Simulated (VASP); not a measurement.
Input:

```xyz
3
Lattice="3.0520 0.0000 0.0000 -1.5260 2.6431 0.0000 0.0000 0.0000 4.6593" Properties=species:S:1:pos:R:3 pbc="T T T"
W      0.0000     1.7621     3.4695
W      1.5260     0.8810     1.1899
C      0.0000     0.0000     0.0000
```

Method: r2SCAN meta-GGA, VASP's PBE PAW potentials (set 64) (plane waves; VASP). Settings: 520 eV cut-off, 13×13×8 Γ-centred mesh, tetrahedra with Blöchl corrections, potentials W_sv C.

For a metal the tetrahedron method with Blöchl corrections gives inexact stress and forces. Unless said otherwise, spin-orbit coupling is left out, though it shifts the bands of the heavy elements here.

### Question
What does the run give for the energy per atom (σ→0), largest force, band gap (over mesh and band path) with the smallest direct gap where there is one?

### Answer

```json
{
 "band gap (over mesh and band path)": "none (metal, semimetal or under 0.01 eV)",
 "energy per atom (σ→0)": "-37.471 eV/atom",
 "largest_force": "0.186 eV/Å"
}
```

Only differences to runs with the same potentials and settings are physical.

The structure comes from a computed database's W2C entry (P-3m1); how it stands against other phases isn't given here. It was relaxed first.
